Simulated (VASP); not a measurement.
A 71-atom supercell of ZnO (wurtzite) holds Zn vacancy in charge state -2. It is relaxed twice, with the total moment held at 0 and at 2 μB. These are PBE GGA, VASP's PBE PAW potentials (set 64) (plane waves; VASP) values and carry that method's errors. Settings: PREC = Normal, LREAL = Auto, ISYM = 0, NELECT = 638.0, EDIFF = 1E-5, 400 eV cut-off, 1×1×1 Γ-centred mesh, Gaussian smearing of 0.050 eV, potentials Zn O.

The cell is charged, with a uniform compensating background. The supercell is sampled at Γ alone, which is coarse: total energies, pressure and levels can be off, energies of defects by several tenths of an eV.

**Question.** Which spin state lies lower, and by how much?

**Answer.** The state with 0 μB lies lower, by 0.55 eV.

The cell is a supercell with a defect, built from ZnO (wurtzite).
